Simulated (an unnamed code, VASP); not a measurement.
# Cross-check of Ga28N27 (start site: Ga_i (6-fold void)) between VASP and the unnamed code, part 2 of 2

Aim: how closely do two programs agree when they are given the same cell, functional and k mesh? The cell is taken from a series of runs on this material, whose earlier steps may have relaxed, scaled, displaced or heated it; both programs get it as it stands.

VASP 6.6.1 and the unnamed code.

So far. Step 3 (VASP: single point, PBEsol, pair 1): The run ends at a pressure of -3.86 GPa, with forces up to 0.13 eV/Å.

## 6. VASP: single point, PBEsol, pair 2

Level of this step: PBEsol; plane waves and PAW (Ga_d, N) (VASP).

The same cell, functional, mesh and smearing now go to VASP, with its own data sets.

The input, INCAR:

```
SYSTEM = Ga28N27
PREC = Accurate
ENCUT = 520
EDIFF = 1E-06
NELM = 120
ISMEAR = -1
SIGMA = 0.01
LREAL = Auto
ALGO = Normal
GGA = PS
NELECT = 498
NBANDS = 288
LORBIT = 11
LWAVE = .FALSE.
LCHARG = .FALSE.
ISIF = 2
ISYM = 0
LASPH = .TRUE.
GGA_COMPAT = .FALSE.
EFERMI = MIDGAP
KPAR = 4
```

The input, POSCAR:

```
Ga28N27
1.0
    0.0000000000      6.7472908298      6.7472908298
    6.7472908298      0.0000000000      6.7472908298
    6.7472908298      6.7472908298      0.0000000000
Ga N
28 27
Direct
    0.9956761817      0.0017333623      0.0064902055
    0.9967577334      0.0007276780      0.3294488315
    0.9641268926      0.0279423413      0.6459582764
    0.9982251366      0.3336493341      0.0016732308
    0.9968627375      0.3399198557      0.3295221966
    0.9979821507      0.3375104181      0.6659209111
    0.9955119383      0.6632921648      0.0064929086
    0.9993389922      0.6671199428      0.3334002476
    0.9978045178      0.6655598578      0.6659513170
    0.3306082206      0.9984621565      0.0115130707
    0.3241023754      0.9918026619      0.3593340226
    0.3606136137      0.0285729056      0.6466474648
    0.3306473323      0.3269663126      0.0114058210
    0.3330133937      0.3399500376      0.3295656935
    0.3298344185      0.3341923970      0.6692490600
    0.3339509798      0.6634864971      0.0065100575
    0.3329959502      0.6645703510      0.3294143380
    0.3604810767      0.6319690859      0.6458212201
    0.6591427682      0.9984620185      0.0113867835
    0.6721129595      0.0008293538      0.3295579635
    0.6662800858      0.9977042207      0.6692331914
    0.6659293772      0.3337882644      0.0016334896
    0.6652873920      0.3330989636      0.3357553094
    0.6663725013      0.3341926853      0.6691465141
    0.6658597109      0.6660616085      0.0016398849
    0.6722644158      0.6645952335      0.3294266086
    0.6697518848      0.6658601559      0.6658832013
    0.2119179544      0.8796749094      0.6959054040
    0.0826972203      0.0842217159      0.0833422831
    0.0714125528      0.0948645388      0.4057053544
    0.0762933459      0.0883147814      0.7596493523
    0.0827177239      0.4169438018      0.0833368827
    0.0828511251      0.4170746524      0.4165318842
    0.0821928325      0.4168966211      0.7511110748
    0.0831044495      0.7508886260      0.0821953108
    0.0827874509      0.7505634255      0.4165458266
    0.0753306727      0.7434260369      0.7597065234
    0.4105043141      0.0783472185      0.1003419460
    0.4269731025      0.0948238979      0.4062577368
    0.4193315845      0.0872514568      0.7606639112
    0.4164898557      0.4171093026      0.0833181827
    0.4148288497      0.4158291254      0.4206538841
    0.4192750426      0.4006916712      0.7604592142
    0.4164275216      0.7505464436      0.0832932982
    0.4272800337      0.7391428141      0.4055629448
    0.4205717338      0.7441500035      0.7596280241
    0.7492730207      0.0843198532      0.0833246005
    0.7480031656      0.0826353200      0.4206471176
    0.7327976704      0.0871175642      0.7604428929
    0.7486315322      0.4164710619      0.0858189201
    0.7481220450      0.4158679254      0.4206012873
    0.7491993970      0.4170717434      0.7510869483
    0.7491789310      0.7505560084      0.0832663006
    0.7492781590      0.7506674164      0.4165088882
    0.7490906077      0.7500563670      0.7510673660
```

The input, KPOINTS:

```
Points of the shifted mesh
8
Reciprocal
 0.2500000000  0.2500000000  0.2500000000 1
 0.2500000000  0.2500000000  0.7500000000 1
 0.2500000000  0.7500000000  0.2500000000 1
 0.2500000000  0.7500000000  0.7500000000 1
 0.7500000000  0.2500000000  0.2500000000 1
 0.7500000000  0.2500000000  0.7500000000 1
 0.7500000000  0.7500000000  0.2500000000 1
 0.7500000000  0.7500000000  0.7500000000 1
```

The projector-augmented-wave data sets are Ga_d and N (PBE family, release 64).

Command:

```console
> mpirun -np 8 vasp_std
```

Numbers of over 12 decimals in the logs are rounded to 6 here.

The log of the run:

```text
[banner, memory and clock lines left out]
running    8 mpi-ranks, on    1 nodes
[...]
[... a notice as in an earlier step ...]

 [... a notice as in an earlier step ...]

 LDA part: xc-table for (Slater+PW92), standard interpolation
 POSCAR, INCAR and KPOINTS ok, starting setup
[...]
entering main loop
       N       E                     dE             d eps       ncg     rms          rms(c)
DAV:   1     0.948494511845E+04    0.94849E+04   -0.17632E+05  4688   0.327E+03
DAV:   2     0.214224934194E+04   -0.73427E+04   -0.70069E+04  4608   0.946E+02
DAV:   3    -0.277101049726E+02   -0.21700E+04   -0.20442E+04  5384   0.332E+02
DAV:   4    -0.362535233561E+03   -0.33483E+03   -0.32444E+03  5088   0.129E+02
DAV:   5    -0.405197250890E+03   -0.42662E+02   -0.42243E+02  7768   0.458E+01BRMIX: very serious problems
 the old and the new charge density differ
 old charge density:   499.00000 new  498.00001
BRMIX: very serious problems
 the old and the new charge density differ
 old charge density:   499.00000 new  498.00001
BRMIX: very serious problems
 the old and the new charge density differ
 old charge density:   499.00000 new  498.00001
BRMIX: very serious problems
 the old and the new charge density differ
 old charge density:   499.00000 new  498.00001
    0.376E+01
DAV:   6    -0.354570627329E+03    0.50627E+02   -0.19259E+02  8104   0.631E+01    0.109E+01
DAV:   7    -0.356909218701E+03   -0.23386E+01   -0.37670E+01  5280   0.154E+01    0.955E+00
DAV:   8    -0.356497992663E+03    0.41123E+00   -0.49358E+00  5712   0.192E+01    0.347E+00
DAV:   9    -0.356479073679E+03    0.18919E-01   -0.13498E+00  5456   0.111E+01    0.144E+00
[...]
DAV:  17    -0.356467086905E+03   -0.20164E-04   -0.22066E-04  7920   0.613E-02    0.109E-02
DAV:  18    -0.356467089070E+03   -0.21647E-05   -0.54162E-05  6384   0.461E-02    0.664E-03
DAV:  19    -0.356467088709E+03    0.36052E-06   -0.53344E-06  3912   0.304E-02
   1 F= -.35646709E+03 E0= -.35646709E+03  d E =-.287129E-12
```

Hardware: 8 MPI ranks of Intel Xeon Platinum 8259CL at 2.50GHz (Skylake/Cascade Lake), shared host.

Parts of OUTCAR (step 6):

```text
  Total       13.5993121     13.6052515     13.6093785     -2.2668934      2.2357006      2.1959814
  in kB       35.4657571     35.4812467     35.4920095     -5.9118499      5.8305018      5.7269178
  external PRESSURE =      35.4796711 kB  Pullay stress =       0.0000000 kB

 POSITION                                       TOTAL-FORCE (eV/Angst)
 -----------------------------------------------------------------------------------
      0.05549      6.76191      6.72981         0.008106      0.012778     -0.016857
      2.22780      8.94830      6.73032        -0.018410     -0.009240     -0.032978
      4.54700     10.86371      6.69378         0.088011     -0.140553     -0.081996
      2.26252      6.74661      8.98654         0.007391     -0.011534     -0.006157
      4.51692      8.94950      9.01966         0.031044     -0.008087      0.019233
      6.77044     11.22684      9.01096        -0.002502     -0.020360      0.017183
      4.51923      6.76082     11.19243         0.018311      0.017130     -0.000443
      6.75080      8.99238     11.24408         0.003412      0.003388     -0.002860
      8.98409     11.22584     11.22320        -0.017682     -0.021221      0.006809
      6.81460      2.30839      8.96762        -0.011932     -0.010175     -0.013988
      9.11651      4.61134      8.87879        -0.097045     -0.100938      0.102375
      4.55591      6.79628      2.62595         0.078073      0.080773      0.134459
      2.28310      2.30793      4.43711         0.012527     -0.015169      0.008437
      4.51742      4.47061      4.54068         0.029457     -0.019222      0.011879
[...]
-----------------------------------------------------------------------------------
    total drift:                                0.003822     -0.000476     -0.003619

  FREE ENERGIE OF THE ION-ELECTRON SYSTEM (eV)
  ---------------------------------------------------
  free  energy   TOTEN  =      -356.4670887094 eV

  energy  without entropy=     -356.4670887094  energy(sigma->0) =     -356.46708871

[... 2 parts as in an earlier step ...]
```

The run ends at a pressure of 3.55 GPa, with forces up to 0.18 eV/Å.

## 7. Side by side

The two programs side by side:

```csv
quantity,unnamed code,VASP,difference
gap on the k mesh (eV),0.551,0.554,-0.003
```

Forces on 7 of the 55 atoms, those with the largest forces and the largest differences (eV/Å; atoms numbered as in POSCAR):

```
atom         unnamed x, y, z            VASP x, y, z
 Ga3   0.078, -0.096, -0.073   0.088, -0.141, -0.082
Ga11   -0.090, -0.094, 0.096   -0.097, -0.101, 0.102
Ga12     0.069, 0.071, 0.089     0.078, 0.081, 0.134
Ga18   -0.091, 0.073, -0.069   -0.136, 0.084, -0.079
 N30    -0.036, 0.106, 0.046    -0.028, 0.102, 0.039
 N39  -0.042, -0.040, -0.104  -0.035, -0.033, -0.101
 N45    0.113, -0.039, 0.041    0.110, -0.032, 0.034
```

The forces differ by 9.1 meV/Å r.m.s., which is 25.4 % of the r.m.s. force of 0.036 eV/Å (both taken over all components). A gap on the mesh is an upper bound, since the band edges may lie between its points. The cell carries a charge of +1 e against a uniform background, so its pressure also hangs on how the neutralising background is counted, and in a defect's cell a gap may be the spacing between its levels.

## 8. The unnamed code: single point, PBEsol, pair 3

With cell and atoms fixed, the geometry can't cause a difference; cores, projectors, grids and the points listed under the comparison can.

The cell is taken from a series of runs on this material, whose earlier steps may have relaxed, scaled, displaced or heated it; both programs get it as it stands.

The input, input.yaml:

```yaml
crystal:
  checkpoint: "../qp2_M1.relax.run"
  host: checkpoint
total_charge: 2
basis:
  ecutwfc: 420
  xc_grid: 2
hamiltonian:
  xc: pbesol
  pseudopotentials: { kind: paw, paw: { folder: soft_1 }, xc_functional: pbe }
kpoints:
  mp_grid: { grid: [2, 2, 2], shift: [0.5, 0.5, 0.5] }
magnetization:
  spin_polarized: true
  initial_magnetization: 1
  spin_locking: { lock_magnetization: hard }
scf:
  occupations: { method: fermi_dirac, width: 0.01 }
  max_iter: 100
output:
  forces: true
  eigenvalues: true
  charged_corrections:
    epsilon: 6.0
    static_epsilon: 10.56
    defect_position: [0.208333, 0.875, 0.708333]
checkpoint:
  write: "../qp2_M1.pbesol.run"
  compress: false
  write_wavefunctions: false
  write_every: 100000
```

Command:

```console
> dft run input.yaml --threads 4 --pin off --max-ram 15073MiB --backend cpu --events-out ev --progress --plain --runs-dir out
```

The log of the run:

```text
[...]
Crystal: 55 atoms, lattice volume = 614.353 Å³
Basis set: ecut = 420 eV, 12039 PW (Γ), exchange–correlation on 128×128×128 points (8 copies of the dense FFT grid, shifted against one another)
Bands: 304, of which v1, the nominal top of the filled ones, is band 249 counted from 1 (248 counted from 0)
Symmetry: 1 space group operations
[...]
k-points: 4 of 8 (time reversal used)
[...]
Starting moments: Σ|m| = 1 μB on 55 of 55 sites
[...]
SCF iter   9: F=—  HF=-115076.304810 eV  |F-HF|=—  |Δ(HF+E_count)|=   5.79e-4  Δρ=1.00e-5 (↑9.61e-6 ↓1.00e-5)  dr2=1.42e-6  dr2_m=6.12e-9  M=1.000 μB ∫|m|=1.052 μB  β_m=0.87  ethr=9.00e-9  ⟨swp⟩=2.0  Hψ=4420  notcnv=0  defer=398
[...]
k-point 1 ↑: bands = [... 245 lower, 9.4148, 9.5346, 9.6697, 12.9372, 13.2464, 13.6053, 14.0328, 14.1117, ... 51 higher]
  k-point 2 ↑: bands = [... 245 lower, 9.4150, 9.5346, 9.6696, 12.9347, 13.2475, 13.6062, 14.0319, 14.1148, ... 51 higher]
  k-point 3 ↓: bands = [... 245 lower, 9.4399, 9.5571, 9.6934, 13.0267, 13.3121, 13.6642, 14.1049, 14.1957, ... 51 higher]
```

Run time: 2.1 min. Hardware: 4 threads of Arm Neoverse V1, shared host; peak memory 3.8 GiB.

## 9. VASP: single point, PBEsol, pair 3

The same cell, functional, mesh and smearing now go to VASP, with its own data sets.

The input, INCAR:

```
SYSTEM = Ga28N27
PREC = Accurate
ENCUT = 520
EDIFF = 1E-06
NELM = 200
ISMEAR = -1
SIGMA = 0.01
LREAL = Auto
ALGO = Normal
GGA = PS
NELECT = 497
NBANDS = 288
ISPIN = 2
MAGMOM = 0 0 0 0 0 0.01 0 0.01 0.01 0 0 0 0 0 0 0 0 0 0 0 0 0 0 0 0 0 0.01 0.02 0.01 0.01 0.04 0.01 0.02 0.02 0.05 0.02 0.05 0.01 0.01 0.01 0.01 0.01 0.01 0.01 0.01 0.04 0.01 0.01 0.01 0.01 0.01 0.02 0.01 0.02 0.02
LORBIT = 11
LWAVE = .FALSE.
LCHARG = .FALSE.
ISIF = 2
ISYM = 0
NUPDOWN = 1
LASPH = .TRUE.
GGA_COMPAT = .FALSE.
KPAR = 4
```

The input, POSCAR:

```
Ga28N27
1.0
    0.0000000000      6.7472908298      6.7472908298
    6.7472908298      0.0000000000      6.7472908298
    6.7472908298      6.7472908298      0.0000000000
Ga N
28 27
Direct
    0.9844696446      0.0181859982      0.0140803093
    0.0000444355      0.0012275287      0.3311216773
    0.9844124988      0.0179281567      0.6469528084
    0.0000268818      0.3353991356      0.9969940517
    0.0000308802      0.3353256464      0.3310602705
    0.9994731543      0.3397017839      0.6621511860
    0.9844282859      0.6512700704      0.0137953615
    0.9994172638      0.6662201105      0.3358261760
    0.9993164239      0.6661741484      0.6619803844
    0.3352320806      0.0020725471      0.9977557900
    0.3351885725      0.0020292301      0.3285083954
    0.3513253808      0.0182008136      0.6470655511
    0.3351526911      0.3329652351      0.9976719055
    0.3343417666      0.3353207014      0.3311449105
    0.3343647231      0.3353921238      0.6626114104
    0.3513540550      0.6512889197      0.0141341618
    0.3343850020      0.6668909194      0.3311630864
    0.3511338147      0.6513034323      0.6470040749
    0.6661237763      0.0019929141      0.9976649123
    0.6684907082      0.0011652693      0.3311397589
    0.6684867353      0.0012245074      0.6626225439
    0.6685007971      0.3353264119      0.9969981546
    0.6678533268      0.3346895142      0.3304686132
    0.6684753595      0.3353150127      0.6625904223
    0.6685465837      0.6668740919      0.9970130835
    0.6684950714      0.6668624909      0.3310794040
    0.6729157004      0.6662869338      0.6621475602
    0.1677037928      0.8344709225      0.8307718054
    0.0861888022      0.0869910799      0.0826761188
    0.0861458381      0.0869085261      0.4078214906
    0.0854401639      0.0823024410      0.7479118313
    0.0860988908      0.4121959091      0.0825971376
    0.0848688678      0.4175610499      0.4135250673
    0.0848584541      0.4175139206      0.7475129866
    0.0853310725      0.7521189456      0.0786010813
    0.0848931672      0.7517316273      0.4133713378
    0.0851741476      0.7521976068      0.7475066778
    0.4179887649      0.0848218946      0.0804084349
    0.4200262940      0.0868489165      0.4079180415
    0.4200451336      0.0869702867      0.7487122346
    0.4200496491      0.4121448484      0.0826688678
    0.4178937844      0.4180107591      0.4137607303
    0.4200280178      0.4121823997      0.7486423770
    0.4201409460      0.7530408707      0.0827298038
    0.4200699272      0.7529765665      0.4078885647
    0.4155643770      0.7522659342      0.7479337383
    0.7453312526      0.0868663771      0.0826698922
    0.7511532344      0.0847306542      0.4137580553
    0.7452621692      0.0868867100      0.7486488920
    0.7511612917      0.4179981290      0.0805201733
    0.7511933456      0.4180190334      0.4137556500
    0.7508073402      0.4176146864      0.7475283162
    0.7453468077      0.7529321446      0.0826405884
    0.7507584370      0.7516966610      0.4135179889
    0.7506605777      0.7517093336      0.7475306122
```

KPOINTS is that of step 6.

Command:

```console
> mpirun -np 8 vasp_std
```

The log of the run:

```text
[... set-up lines as in an earlier step ...]
 entering main loop
       N       E                     dE             d eps       ncg     rms          rms(c)
DAV:   1     0.933445111853E+04    0.93345E+04   -0.17586E+05  9296   0.325E+03
DAV:   2     0.209890151789E+04   -0.72355E+04   -0.69041E+04  9216   0.939E+02
DAV:   3    -0.447193591564E+02   -0.21436E+04   -0.20164E+04 10808   0.329E+02
DAV:   4    -0.373135804711E+03   -0.32842E+03   -0.31810E+03 10296   0.128E+02
DAV:   5    -0.412988118891E+03   -0.39852E+02   -0.39361E+02 15512   0.446E+01BRMIX: very serious problems
 the old and the new charge density differ
 old charge density:   499.00000 new  497.00000
BRMIX: very serious problems
 the old and the new charge density differ
 old charge density:   499.00000 new  497.00000
BRMIX: very serious problems
 the old and the new charge density differ
 old charge density:   499.00000 new  497.00000
BRMIX: very serious problems
 the old and the new charge density differ
 old charge density:   499.00000 new  497.00000
    0.373E+01
DAV:   6    -0.363043209103E+03    0.49945E+02   -0.18589E+02 16328   0.636E+01    0.109E+01
DAV:   7    -0.365609384553E+03   -0.25662E+01   -0.38988E+01 10528   0.149E+01    0.954E+00
DAV:   8    -0.365138291920E+03    0.47109E+00   -0.48516E+00 11088   0.199E+01    0.332E+00
DAV:   9    -0.365204649110E+03   -0.66357E-01   -0.18967E+00 11840   0.738E+00    0.224E+00
[...]
DAV:  17    -0.365101385066E+03    0.12410E-04   -0.15064E-04 14288   0.683E-02    0.135E-02
DAV:  18    -0.365101388139E+03   -0.30730E-05   -0.52061E-05 10968   0.333E-02    0.704E-03
DAV:  19    -0.365101388124E+03    0.14945E-07   -0.81661E-06 10016   0.237E-02
   1 F= -.36510139E+03 E0= -.36510139E+03  d E =-.504446E-07  mag=     1.0000
```

Parts of OUTCAR (step 9):

```text
  FREE ENERGIE OF THE ION-ELECTRON SYSTEM (eV)
  ---------------------------------------------------
  free  energy   TOTEN  =      -365.1013881238 eV

  energy  without entropy=     -365.1013880734  energy(sigma->0) =     -365.10138810

 magnetization (x)
# of ion       s       p       d       tot
------------------------------------------
    1        0.005   0.002   0.000   0.007
    2        0.002   0.000   0.000   0.003
    3        0.005   0.002   0.000   0.007
    4        0.002   0.000   0.000   0.003
    5        0.002   0.001   0.000   0.003
    6        0.014   0.009   0.001   0.023
    7        0.005   0.002   0.000   0.008
    8        0.014   0.009   0.001   0.023
    9        0.015   0.008   0.001   0.025
   10        0.002   0.000   0.000   0.002
   11        0.001  -0.000   0.000   0.001
   12        0.005   0.002   0.000   0.007
   13        0.001  -0.000   0.000   0.001
[...]
--------------------------------------------------
tot          0.369   0.305   0.011   0.685

[... 1 part as in an earlier step ...]
```

The run ends at a pressure of 0.15 GPa, with forces up to 0.078 eV/Å.

## 10. Comparison

What differs besides the data sets and the points named for the pairs above, as far as they apply: VASP starts from the moments at which the unnamed code ended. Total energies have different zeros and are not compared.

Both answers:

```csv
quantity,unnamed code,VASP,difference
"total moment, fixed by the input (μB)",1.00,1.00,0.00
```

The largest component of a force difference here is 41 meV/Å. The cell carries a charge of +2 e against a uniform background, so its pressure also hangs on how the neutralising background is counted, and in a defect's cell a gap may be the spacing between its levels.

## 11. Outcome

| Property | Result |
| --- | --- |
| difference in gap on the k mesh (single point, PBEsol, pair 1) | -0.0088 eV |
| r.m.s. force difference (single point, PBEsol, pair 1) | 11 meV/Å |
| r.m.s. force difference (single point, PBEsol, pair 2) | 9.1 meV/Å |
| difference in total moment, fixed by the input (single point, PBEsol, pair 3) | 0 μB |
| r.m.s. force difference (single point, PBEsol, pair 3) | 9.3 meV/Å |

**Reading.** The r.m.s. force difference is 11 meV/Å (single point, PBEsol, pair 1), within the 12 meV/Å picked in this series as the mark of a large difference. How closely two codes agree says nothing of how well the functional describes the real material.

[Lines on the potential files, build, host, timing and source positions are cut from VASP's logs without a mark.]

[Logs are printed without paths, hosts, clocks, repeated set-up lines and the standing remarks that a program may print on its own settings, such as how far it seeks lower states.]

[Hosts, paths, dates, database ids (printed as entryN), source tags and the programs' standing remarks are cut or masked in the printed files.]

[VASP runs that did not converge can be left out without a line of their own.]
